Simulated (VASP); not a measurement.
**NiPt with and without spin-orbit coupling**

Aim: run bands, DOS and a relaxation of NiPt twice, without and with spin-orbit coupling. All runs use PBEsol. Left out of this account: 1 further run (self-consistent run: a reference on another mesh). The start is a computed cell from the Materials Project.

Calculated with VASP 6.6.1; PBEsol, spin-polarised from a ferromagnetic start (one magnetic atom a cell); plane waves and PAW (Ni, Pt), in the first sound run; inputs show where later runs differ.

Report form: the programs' logs are mostly left out.

### Step 1. The structure

It takes space group P4/mmm (No. 123, tetragonal). The conventional cell has a = 2.710 Å, b = 2.710 Å, c = 3.578 Å, α = 90.00°, β = 90.00°, γ = 90.00°. Nearest to Ni lie 8 Pt at 2.62 Å and 4 Ni at 2.71 Å. Nearest to Pt lie 8 Ni at 2.62 Å and 4 Pt at 2.71 Å. Farther neighbours are not listed.

### Step 2. Band structure (PBEsol)

Levels along the symmetry lines show where the bands peak and cross; KPOINTS_OPT computes them in the converged potential. PBEsol restores the gradient expansion of exchange and is tuned for the cells of solids.

INCAR

```
SYSTEM = NiPt
PREC = Accurate
ENCUT = 400
EDIFF = 1E-06
NELM = 100
ISMEAR = -1
SIGMA = 0.05
LREAL = .FALSE.
ALGO = Normal
GGA = PS
NBANDS = 24
ISPIN = 2
MAGMOM = 1 0
LASPH = .TRUE.
LMAXMIX = 4
LORBIT = 11
LWAVE = .FALSE.
LCHARG = .FALSE.
KPAR = 2
```

POSCAR

```
NiPt
1.0
    2.7099397941      0.0000000000      0.0000000000
    0.0000000000      2.7099397941      0.0000000000
    0.0000000000      0.0000000000      3.5783200000
Ni Pt
1 1
Direct
    0.5000000000      0.5000000000      0.5000000000
    0.0000000000      0.0000000000      0.0000000000
```

KPOINTS

```
Automatic mesh
0
Gamma
12 12 9
0 0 0
```

KPOINTS_OPT

```
Line mode
16
Line-mode
Reciprocal
  0.00000000   0.00000000   0.00000000 GAMMA
  0.00000000   0.50000000   0.00000000 X

  0.00000000   0.50000000   0.00000000 X
  0.50000000   0.50000000   0.00000000 M

  0.50000000   0.50000000   0.00000000 M
  0.00000000   0.00000000   0.00000000 GAMMA

  0.00000000   0.00000000   0.00000000 GAMMA
  0.00000000   0.00000000   0.50000000 Z

  0.00000000   0.00000000   0.50000000 Z
  0.00000000   0.50000000   0.50000000 R

  0.00000000   0.50000000   0.50000000 R
  0.50000000   0.50000000   0.50000000 A

  0.50000000   0.50000000   0.50000000 A
  0.00000000   0.00000000   0.50000000 Z

  0.00000000   0.50000000   0.00000000 X
  0.00000000   0.50000000   0.50000000 R

  0.50000000   0.50000000   0.00000000 M
  0.50000000   0.50000000   0.50000000 A
```

PAW data sets: Ni and Pt (PBE family, release 64).

Run with:

```bash
mpirun -np 2 vasp_std
```

The job ended after 66 s (2 MPI ranks of AMD EPYC 7R43, shared host; peak memory 0.45 GiB).

The magnetic state follows from one typed start and may not be the lowest. Spin-orbit coupling is off here; with elements this heavy it splits and shifts levels by tenths of an eV or more. The PAW data sets were made with PBE, which is usual practice but a small mismatch for other functionals. At this level the cell is under a tension of 6.0 GPa, so at these settings it is away from equilibrium.

This step gave:

```yaml
scf_cycles: 14
electrons: 20
bands: 24
irreducible_k_points: 140
symmetry_operations: 16
free_energy_toten: -13.28 eV
energy_at_zero_smearing: -13.26 eV
fermi_energy: 10.10 eV
pressure: -5.988 GPa
moment_of_the_cell_from_the_last_line_of_the_log: 1.031 μB
metallic: yes
```

Spin moment in the PAW sphere by atom:

```
atom  spin moment in the PAW sphere (μB)
 Ni1                               0.707
 Pt2                               0.329
```

Spin up. Electronic bands along the path, in eV, zero at the Fermi level; # counts the bands kept:

```
          point     #7     #8     #9    #10    #11    #12    #13    #14
              Γ  -1.68  -1.08  -0.21  -0.09  -0.09   2.98  10.81  11.65
0.53 of the way  -2.11  -2.10  -1.30  -0.92  -0.57   5.74   7.07  10.93
              X  -2.51  -1.81  -1.67  -1.47   0.29   2.25  10.95  11.31
0.53 of the way  -0.94  -0.90  -0.81  -0.45   0.99   2.32  10.98  12.00
              M  -0.15  -0.11  -0.11   0.74   1.57   1.57   7.83   9.79
0.47 of the way  -1.63  -1.53  -1.41  -0.81  -0.13   6.72   8.49   9.28
              Γ  -1.68  -1.08  -0.21  -0.09  -0.09   2.98  10.81  11.65
0.53 of the way  -1.49  -1.42  -0.84  -0.84  -0.43  -0.11  13.51  13.51
              Z  -2.10  -1.83  -1.83  -1.68  -1.24  -0.70  15.76  16.36
0.47 of the way  -2.68  -2.19  -0.74  -0.59  -0.55  -0.42  10.61  10.94
              R  -0.73  -0.46  -0.42  -0.34  -0.15  -0.08   5.04   7.00
0.53 of the way  -2.18  -1.62  -0.79  -0.24   4.08   4.15   5.26   6.80
              A  -1.40  -1.37  -0.71   0.74   7.11   7.11   7.19   8.52
0.47 of the way  -2.19  -1.63  -1.48  -1.21   1.14   2.21  10.42  11.08
              Z  -2.10  -1.83  -1.83  -1.68  -1.24  -0.70  15.76  16.36
      jump to X  -2.51  -1.81  -1.67  -1.47   0.29   2.25  10.95  11.31
0.53 of the way  -2.17  -2.15  -0.89  -0.48   0.19   1.78   6.78   8.32
              R  -0.73  -0.46  -0.42  -0.34  -0.15  -0.08   5.04   7.00
      jump to M  -0.15  -0.11  -0.11   0.74   1.57   1.57   7.83   9.79
0.47 of the way  -0.93  -0.71  -0.48   0.74   3.96   3.96   7.91   8.23
              A  -1.40  -1.37  -0.71   0.74   7.11   7.11   7.19   8.52
```

Of the projections kept (Ni, Pt), the largest for each band there; the rest of the weight can lie on other orbitals:

```
point       #7       #8       #9      #10      #11      #12      #13      #14
    Γ  Ni 0.68  Ni 0.76  Pt 0.68  Ni 0.52  Ni 0.52  Pt 0.56  Pt 0.55  Ni 0.52
    X  Ni 0.98  Ni 0.99  Ni 1.00  Pt 1.00  Ni 0.89  Pt 0.93  Ni 0.68  Pt 0.60
    M  Pt 0.51  Ni 0.66  Ni 0.66  Pt 1.00  Pt 0.56  Pt 0.56  Pt 0.76  Ni 0.63
    Γ  Ni 0.68  Ni 0.76  Pt 0.68  Ni 0.52  Ni 0.52  Pt 0.56  Pt 0.55  Ni 0.52
    Z  Pt 0.97  Ni 0.98  Ni 0.98  Ni 0.96  Ni 1.00  Pt 1.00  Ni 1.00  Ni 1.00
    R  Ni 0.93  Ni 0.65  Ni 0.55  Pt 0.71  Pt 0.67  Ni 0.50  Pt 0.77  Ni 0.57
```

Spin down. The electronic bands at the labelled points (eV, zero at the Fermi level; # counts the bands kept):

```
          point     #6     #7     #8     #9    #10    #11    #12    #13
              Γ  -1.65  -1.14  -0.59   0.26   0.58   0.58   3.02  11.00
0.53 of the way  -1.79  -1.57  -1.42  -0.66  -0.41   0.08   5.87   7.26
              X  -2.02  -1.99  -1.20  -1.09  -0.78   0.82   2.46  11.08
0.53 of the way  -1.59  -0.41  -0.35  -0.02   0.22   1.31   2.51  11.11
              M  -0.03   0.37   0.65   0.65   1.00   1.58   1.58   8.07
0.47 of the way  -2.49  -0.93  -0.88  -0.85  -0.28   0.61   6.85   8.67
              Γ  -1.65  -1.14  -0.59   0.26   0.58   0.58   3.02  11.00
0.53 of the way  -1.99  -0.94  -0.93  -0.17  -0.17   0.00   0.01  13.61
              Z  -1.85  -1.85  -1.18  -0.96  -0.96  -0.47  -0.47  15.88
0.47 of the way  -2.28  -2.20  -1.66  -0.13  -0.03   0.03   0.07  10.77
              R  -1.56  -0.42  -0.33  -0.11   0.28   0.34   0.49   5.39
0.53 of the way  -1.90  -1.82  -1.07  -0.15   0.23   4.31   4.40   5.56
              A  -2.18  -1.16  -0.86  -0.02   1.01   7.34   7.34   7.37
0.47 of the way  -2.23  -1.96  -1.06  -0.76  -0.62   1.72   2.54  10.57
              Z  -1.85  -1.85  -1.18  -0.96  -0.96  -0.47  -0.47  15.88
      jump to X  -2.02  -1.99  -1.20  -1.09  -0.78   0.82   2.46  11.08
0.53 of the way  -1.98  -1.74  -1.56  -0.13   0.06   0.65   1.97   7.06
              R  -1.56  -0.42  -0.33  -0.11   0.28   0.34   0.49   5.39
      jump to M  -0.03   0.37   0.65   0.65   1.00   1.58   1.58   8.07
0.47 of the way  -1.15  -0.39  -0.03  -0.03   1.00   4.18   4.18   8.15
              A  -2.18  -1.16  -0.86  -0.02   1.01   7.34   7.34   7.37
```

Of the projections kept (Ni, Pt), the largest for each band there; the rest of the weight can lie on other orbitals:

```
point       #6       #7       #8       #9      #10      #11      #12      #13
    Γ  Ni 0.88  Pt 0.51  Ni 0.77  Ni 0.51  Ni 0.61  Ni 0.61  Pt 0.56  Pt 0.55
    X  Ni 0.98  Ni 0.93  Pt 1.00  Ni 0.99  Ni 1.00  Ni 0.91  Pt 0.93  Ni 0.69
    M  Ni 1.00  Ni 0.51  Ni 0.70  Ni 0.70  Pt 1.00  Pt 0.56  Pt 0.56  Pt 0.75
    Γ  Ni 0.88  Pt 0.51  Ni 0.77  Ni 0.51  Ni 0.61  Ni 0.61  Pt 0.56  Pt 0.55
    Z  Pt 0.97  Pt 0.97  Ni 0.97  Ni 0.98  Ni 0.98  Pt 1.00  Ni 1.00  Ni 1.00
    R  Ni 0.96  Ni 0.55  Pt 0.71  Ni 0.93  Ni 0.73  Pt 0.63  Ni 0.57  Pt 0.74
```

There is no gap at this level.

### Step 3. Band structure (PBEsol + SOC)

This step: PBEsol, spin-orbit coupling, spin-polarised from a ferromagnetic start (one magnetic atom a cell); plane waves and PAW (Ni, Pt) (VASP 6.6.1).

The mesh alone shows little of the dispersion and can miss band extrema, so KPOINTS_OPT adds a path through the symmetry points after the self-consistent cycle. Spin-orbit coupling needs spinors and the noncollinear program, where each band holds one electron.

INCAR: that of step 2 with these lines changed.

```diff
@@ -10,6 +10,10 @@
 GGA = PS
-NBANDS = 24
-ISPIN = 2
-MAGMOM = 1 0
+LNONCOLLINEAR = .TRUE.
+MAGMOM = 1 0 0 0 0 0
+NBANDS = 32
+GGA_COMPAT = .FALSE.
 LASPH = .TRUE.
+LSORBIT = .TRUE.
+LORBMOM = .TRUE.
+ISYM = -1
 LMAXMIX = 4
```

POSCAR is that of step 2.

KPOINTS is that of step 2.

KPOINTS_OPT is that of step 2.

Run with:

```bash
mpirun -np 2 vasp_ncl
```

Run time: 15 min. Hardware: 2 MPI ranks; peak memory 3.4 GiB.

The cell holds one magnetic atom, so no antiferromagnetic order fits into it. At this level the cell is under a tension of 6.5 GPa, so at these settings it is away from equilibrium.

This step gave:

```
SCF cycles                                        : 24
bands                                             : 32
irreducible k-points                              : 1296
free energy (TOTEN)                               : -13.67 eV
energy at zero smearing                           : -13.66 eV
Fermi energy                                      : 10.13 eV
pressure                                          : -6.520 GPa
moment of the cell, from the last line of the log : 0.7855, 0, 0 μB
```

Spin moment in the PAW sphere by atom:

```
atom  x (μB)  y (μB)  z (μB)   size
 Ni1   0.540   0.000   0.000  0.540
 Pt2   0.251   0.000   0.000  0.251
```

Orbital moment by atom:

```
atom   x (μB)  y (μB)  z (μB)    size
 Ni1  -0.0370  0.0000  0.0000  0.0370
 Pt2   0.0830  0.0000  0.0000  0.0830
```

On-site spin-orbit energy by atom:

```
atom  on-site spin-orbit energy (eV)
 Ni1                          -0.011
 Pt2                          -0.781
```

The electronic bands at the labelled points (eV, zero at the Fermi level; # counts the bands kept):

```
          point    #17    #18    #19    #20    #21    #22    #23    #24
              Γ  -0.30  -0.12   0.03   0.16   0.64   0.68   2.87   2.89
0.53 of the way  -1.21  -0.80  -0.72  -0.52  -0.35   0.05   5.69   5.79
              X  -1.38  -1.19  -1.14  -0.84   0.38   0.78   2.26   2.41
0.53 of the way  -0.45  -0.25  -0.08   0.17   1.03   1.27   2.31   2.46
              M   0.52   0.62   0.93   1.04   1.04   1.06   1.91   1.91
0.47 of the way  -0.96  -0.93  -0.64  -0.32   0.00   0.55   6.65   6.74
              Γ  -0.30  -0.12   0.03   0.16   0.64   0.68   2.87   2.89
0.53 of the way  -0.84  -0.83  -0.52  -0.37  -0.09  -0.01   0.09   0.13
              Z  -1.54  -1.24  -1.11  -1.02  -0.97  -0.58  -0.50  -0.42
0.47 of the way  -0.71  -0.60  -0.50  -0.37  -0.10  -0.05   0.01   0.14
              R  -0.19  -0.14  -0.06  -0.06  -0.05   0.20   0.40   0.53
0.53 of the way  -0.68  -0.21  -0.20   0.15   3.75   3.95   4.45   4.62
              A  -0.58  -0.07   0.71   0.91   6.18   6.20   7.21   7.34
0.47 of the way  -1.12  -1.06  -0.81  -0.64   1.21   1.65   2.26   2.51
              Z  -1.54  -1.24  -1.11  -1.02  -0.97  -0.58  -0.50  -0.42
      jump to X  -1.38  -1.19  -1.14  -0.84   0.38   0.78   2.26   2.41
0.53 of the way  -0.81  -0.39  -0.24   0.02   0.26   0.60   1.78   1.92
              R  -0.19  -0.14  -0.06  -0.06  -0.05   0.20   0.40   0.53
      jump to M   0.52   0.62   0.93   1.04   1.04   1.06   1.91   1.91
0.47 of the way  -0.06  -0.05   0.74   0.92   3.55   3.55   4.42   4.42
              A  -0.58  -0.07   0.71   0.91   6.18   6.20   7.21   7.34
```

Of the projections kept (Ni, Pt), the largest for each band there; the rest of the weight can lie on other orbitals:

```
point      #17      #18      #19      #20      #21      #22      #23      #24
    Γ  Pt 0.54  Ni 0.58  Ni 0.52  Ni 0.57  Ni 0.52  Ni 0.50  Pt 0.56  Pt 0.57
    X  Pt 1.00  Pt 1.00  Ni 0.99  Ni 1.00  Ni 0.90  Ni 0.91  Pt 0.93  Pt 0.93
    M  Ni 0.54  Ni 0.55  Pt 0.77  Pt 0.61  Pt 0.61  Pt 0.86  Pt 0.52  Pt 0.52
    Γ  Pt 0.54  Ni 0.58  Ni 0.52  Ni 0.57  Ni 0.52  Ni 0.50  Pt 0.56  Pt 0.57
    Z  Ni 0.97  Ni 0.97  Ni 1.00  Ni 0.98  Ni 0.98  Pt 1.00  Ni 1.00  Pt 1.00
    R  Pt 0.56  Ni 0.88  Pt 0.57  Pt 0.57  Ni 0.54  Ni 0.71  Pt 0.63  Ni 0.51
```

There is no gap at this level. Without the coupling there was no gap either. The run took 14 times the core time, with 32 spinor bands against 24.

### Step 4. Total and projected DOS (PBEsol)

This step: PBEsol, spin-polarised from a ferromagnetic start (one magnetic atom a cell); plane waves and PAW (Ni, Pt) (VASP 6.6.1).

Here the states are counted by energy and projected on the atoms.

INCAR

```
SYSTEM = NiPt
PREC = Accurate
ENCUT = 400
EDIFF = 1E-06
NELM = 100
ISMEAR = -5
SIGMA = 0.05
LREAL = .FALSE.
ALGO = Normal
GGA = PS
NBANDS = 24
ISPIN = 2
MAGMOM = 1 0
LASPH = .TRUE.
LMAXMIX = 4
LORBIT = 11
LWAVE = .FALSE.
LCHARG = .FALSE.
KPAR = 2
NEDOS = 2001
```

POSCAR is that of step 3.

KPOINTS is that of step 3.

Run with:

```bash
mpirun -np 2 vasp_std
```

The job ended after 49 s (2 MPI ranks; peak memory 0.36 GiB).

At this level the cell is under a tension of 6.3 GPa, so at these settings it is away from equilibrium. With tetrahedra the forces and stress of a metal are not exact derivatives of the energy.

Numbers from this step:

| Item | Value |
| --- | --- |
| SCF cycles | 16 |
| bands | 24 |
| irreducible k-points | 140 |
| free energy (TOTEN) | -13.27 eV |
| Fermi energy | 10.09 eV |
| pressure | -6.332 GPa |
| moment of the cell, from the last line of the log | 0.9411 μB |
| DOS at the Fermi level | 2.798 states/eV/cell |

Spin moment in the PAW sphere by atom:

```
atom  spin moment in the PAW sphere (μB)
 Ni1                               0.634
 Pt2                               0.314
```

The density of states has structure finer than the step of the table below, so its rows give means over 1 eV, whole bins alone (the curve runs from -11.9 to 7.91 eV). Peaks (eV: height): total down -2.5: 2.37, -1.6: 2.27, -0.7: 2.29, -0.1: 2.64; total up -5.1: 1.99, -2.9: 2.29, -2.0: 2.60, -0.7: 2.93; Ni d up -2.9: 0.991, -2.0: 1.81, -0.7: 2.12; Ni d down -2.5: 0.767, -0.7: 1.75, -0.1: 2.00, 0.3: 1.25; Pt d up -5.1: 1.24, -3.5: 1.02, -2.9: 1.07, -0.2: 0.977.

States under -11.9 eV and over 7.9 eV are left out. The density of states by energy, zero at the Fermi level; means over each step; 7 of 14 lines; values in states/eV/cell:

```
energy (eV)  total down  total up  Ni d up  Ni d down  Pt d up  Pt d down  Pt p up
        -11           0         0        0          0        0          0        0
        -10     0.00156   0.00216        0          0   1.8e-5     6.1e-6   1.1e-5
         -9      0.0547    0.0565   1.8e-4     1.5e-4    0.001     8.9e-4  0.00160
         -8       0.117     0.122  0.00144    0.00111  0.00846    0.00731  0.00591
         -7       0.204     0.236   0.0105    0.00651   0.0528     0.0362   0.0128
         -6       0.765     0.897   0.0762     0.0555    0.496      0.400   0.0323
         -5        1.22      1.30    0.216      0.150    0.802      0.776   0.0399
         -4        1.11      1.21    0.269      0.192    0.709      0.691   0.0488
         -3        1.33      1.65    0.678      0.353    0.721      0.763   0.0706
         -2        1.56      1.94     1.29      0.789    0.438      0.522   0.0633
         -1        2.04      2.21     1.51       1.46    0.588      0.401   0.0227
          0        2.05      1.10    0.540       1.37    0.467      0.592   0.0312
          1       0.438     0.252   0.0814      0.209   0.0697      0.136   0.0362
          2       0.236     0.228   0.0462     0.0723   0.0670     0.0636   0.0390
          3       0.296     0.281   0.0381     0.0514   0.0884     0.0967   0.0485
          4       0.246     0.231   0.0305     0.0395   0.0570     0.0634   0.0489
          5       0.194     0.190   0.0245     0.0285   0.0393     0.0415   0.0438
          6       0.210     0.219   0.0306     0.0331   0.0415     0.0402   0.0377
          7       0.266     0.279   0.0306     0.0338   0.0489     0.0470   0.0427
```

Of the states within 0.3 eV of the Fermi level, the largest shares in the PAW spheres are Ni d 61 % and Pt d 33 %. The rest lies in smaller channels or between the spheres.

### Step 5. Density of states (PBEsol + SOC)

This step: PBEsol, spin-orbit coupling, spin-polarised from a ferromagnetic start (one magnetic atom a cell); plane waves and PAW (Ni, Pt) (VASP 6.6.1).

INCAR: that of step 4 with these lines changed.

```diff
@@ -10,6 +10,10 @@
 GGA = PS
-NBANDS = 24
-ISPIN = 2
-MAGMOM = 1 0
+LNONCOLLINEAR = .TRUE.
+MAGMOM = 1 0 0 0 0 0
+NBANDS = 32
+GGA_COMPAT = .FALSE.
 LASPH = .TRUE.
+LSORBIT = .TRUE.
+LORBMOM = .TRUE.
+ISYM = -1
 LMAXMIX = 4
```

POSCAR is that of step 4.

KPOINTS is that of step 4.

Run with:

```bash
mpirun -np 2 vasp_ncl
```

Wall time 13 min (2 MPI ranks); peak memory 2.1 GiB.

This step gave:

- SCF cycles: 24
- bands: 32
- irreducible k-points: 1296
- free energy (TOTEN): -13.66 eV
- Fermi energy: 10.13 eV
- pressure: -6.489 GPa
- moment of the cell, from the last line of the log: 0.8615, -0.0188, -0.0036 μB
- DOS at the Fermi level: 2.851 states/eV/cell

Spin moment in the PAW sphere by atom:

```
atom  x (μB)  y (μB)  z (μB)   size
 Ni1   0.579  -0.013  -0.003  0.579
 Pt2   0.288  -0.007  -0.001  0.288
```

Orbital moment by atom:

```
atom   x (μB)   y (μB)  z (μB)    size
 Ni1  -0.0460   0.0010  0.0010  0.0460
 Pt2   0.0980  -0.0030  0.0000  0.0980
```

On-site spin-orbit energy by atom:

```
atom  on-site spin-orbit energy (eV)
 Ni1                          -0.011
 Pt2                          -0.780
```

The density of states has structure finer than the step of the table below, so its rows give means over 0.5 eV, whole bins alone (the curve runs from -11.2 to 1.92 eV). Peaks (eV: height): total -1.44: 4.93, -0.88: 4.87, -0.64: 4.93, -0.16: 4.22; Ni d -1.44: 3.47, -0.88: 3.53, -0.64: 3.57, -0.16: 2.65; Pt d -5.20: 2.30, -4.56: 1.79, -3.28: 1.56, -2.64: 1.64; Pt p -5.52: 0.104, -4.48: 0.109, -3.52: 0.124, -2.56: 0.192; Ni p -5.20: 0.142, -4.56: 0.115, -3.84: 0.106, -2.56: 0.0822.

States under -11.2 eV and over 1.9 eV are left out. Table of density of states by energy, zero at the Fermi level; means over each step; values in states/eV/cell:

```
energy (eV)   total     Ni d     Pt d     Pt p     Ni p    Pt s    Ni s
      -10.5       0        0        0        0        0       0       0
      -10.0  6.0e-5        0        0        0        0  3.0e-5  1.5e-5
       -9.5  0.0490   8.0e-5   3.9e-4   6.9e-4   5.1e-4  0.0239  0.0124
       -9.0   0.119   3.6e-4  0.00198  0.00332  0.00257  0.0562  0.0282
       -8.5   0.174  0.00101  0.00593  0.00720  0.00601  0.0784  0.0374
       -8.0   0.247  0.00257   0.0170   0.0124   0.0120   0.106  0.0451
       -7.5   0.335  0.00628   0.0387   0.0190   0.0194   0.135  0.0511
       -7.0   0.449   0.0164   0.0922   0.0266   0.0251   0.150  0.0589
       -6.5    1.10   0.0725    0.482   0.0437   0.0408   0.192   0.116
       -6.0    2.02    0.149     1.19   0.0672   0.0586   0.151   0.168
       -5.5    2.42    0.242     1.56   0.0874   0.0612  0.0788   0.143
       -5.0    2.38    0.304     1.58   0.0732   0.0900  0.0697  0.0389
       -4.5    2.46    0.433     1.50   0.0924   0.0965  0.0903  0.0219
       -4.0    2.05    0.403     1.20   0.0931   0.0876  0.0577  0.0200
       -3.5    2.55    0.648     1.44    0.110   0.0860  0.0550  0.0170
       -3.0    2.69    0.994     1.29    0.117   0.0627  0.0373  0.0156
       -2.5    3.14     1.47     1.15    0.172   0.0717  0.0354  0.0309
       -2.0    3.25     1.99    0.800    0.154   0.0678  0.0201  0.0232
       -1.5    4.39     3.00    0.964    0.114   0.0646  0.0158  0.0164
       -1.0    4.06     2.88    0.924   0.0594   0.0388  0.0129  0.0120
       -0.5    4.19     2.84     1.16   0.0428   0.0291  0.0127  0.0111
        0.0    3.20     1.90     1.11   0.0528   0.0279  0.0197  0.0190
        0.5    1.61    0.814    0.587   0.0705   0.0327  0.0243  0.0255
        1.0   0.611    0.250    0.174   0.0675   0.0362  0.0232  0.0184
        1.5   0.485    0.160    0.133   0.0700   0.0413  0.0230  0.0150
```

The DOS at the Fermi level goes from 2.80 to 2.85 states/eV/cell, a number that is sensitive to the mesh. The run took 17 times the core time, with 32 spinor bands against 24. Of the states within 0.3 eV of the Fermi level, the largest shares in the PAW spheres are Ni d 59 % and Pt d 35 %. The rest lies in smaller channels or between the spheres.

[end of part 1 of 2]

[Lines on the potential files, build, host, timing and source positions are cut from VASP's logs without a mark.]

[Logs are printed without paths, hosts, clocks, repeated set-up lines and the standing remarks that a program may print on its own settings, such as how far it seeks lower states.]

[Hosts, paths, dates, database ids (printed as entryN), source tags and the programs' standing remarks are cut or masked in the printed files.]

[A measured line is paired with the nearest computed mode of its activity, which favours agreement.]

[In band tables of VASP the shares of atoms and orbitals are scaled to a sum of 1 inside the atoms' spheres.]
